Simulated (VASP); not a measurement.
Consider the following.

```
CELL_PARAMETERS angstrom
      1.81560    -3.14471     0.00000
      1.81560     3.14471     0.00000
      0.00000     0.00000     5.70180
ATOMIC_POSITIONS crystal
  Er 0.35843 0.70766 0.25000
  Er 0.66667 0.33333 0.75000
```

Method: PBE GGA, VASP's PBE PAW potentials (set 64) (plane waves; VASP 6.6.1). Run with 400 eV cut-off, 9×9×5 Γ-centred mesh, first-order Methfessel-Paxton smearing of 0.10 eV, potentials Er_3.

The 4f electrons are frozen in the core of the lanthanide potential, so 4f levels, which can set the real gap, and their magnetism are missing.

Problem. The ions are relaxed. Which structure does the run end with?

Solution. 
```
CELL_PARAMETERS angstrom
      1.81560    -3.14471     0.00000
      1.81560     3.14471     0.00000
      0.00000     0.00000     5.70180
ATOMIC_POSITIONS crystal
  Er 0.34645 0.68687 0.25000
  Er 0.67865 0.35413 0.75000
```
Space group P6_3/mmc (194), at a tolerance of 0.03 Å.

Problem. How much energy does the relaxation gain?

Solution. The energy (σ→0) changes by -5.9 meV/atom, in 5 ionic steps.

The compound is Er in the hcp structure. In the starting cell atoms are displaced from their ideal sites. This run relaxes the ions in a fixed cell. Symmetry was kept, so distortions that lower it aren't found.
